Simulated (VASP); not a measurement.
Data:

```
CELL_PARAMETERS angstrom
      3.47518     0.00000     0.00000
      0.00000     3.47518     0.00000
      0.00000     0.00000     6.06610
ATOMIC_POSITIONS crystal
  Pt 0.50000 0.00000 0.50000
  Pt 0.00000 0.50000 0.00000
  S  0.00000 0.00000 0.75000
  S  0.00000 0.00000 0.25000
```

Level of theory: PBEsol GGA, VASP's PBE PAW potentials (set 64) (plane waves; VASP 6.6.1). Settings: 530 eV cut-off, 6×6×4 Γ-centred mesh, Gaussian smearing of 0.050 eV, potentials Pt S.

Problem. Give the elastic stiffness tensor with the ions relaxed (GPa, in the frame of the cell).

Solution. 
|  | xx | yy | zz | yz | xz | xy |
|---|---|---|---|---|---|---|
| xx | 214 | 66.0 | 140 | 0.0 | 0.0 | 0.0 |
| yy | 66.0 | 214 | 140 | 0.0 | 0.0 | 0.0 |
| zz | 140 | 140 | 327 | 0.0 | 0.0 | 0.0 |
| yz | 0.0 | 0.0 | 0.0 | 28.5 | 0.0 | 0.0 |
| xz | 0.0 | 0.0 | 0.0 | 0.0 | 28.5 | 0.0 |
| xy | 0.0 | 0.0 | 0.0 | 0.0 | 0.0 | 11.9 |

Problem. What does the run give for the Hill bulk modulus, Hill shear modulus, Young's modulus, Poisson's ratio?

Solution. 
- Hill bulk modulus = 150 GPa
- Hill shear modulus = 340 kbar
- Young's modulus = 94.8 GPa
- Poisson's ratio = 0.395

The structure comes from a computed database's PtS entry (P4_2/mmc). It was relaxed first.
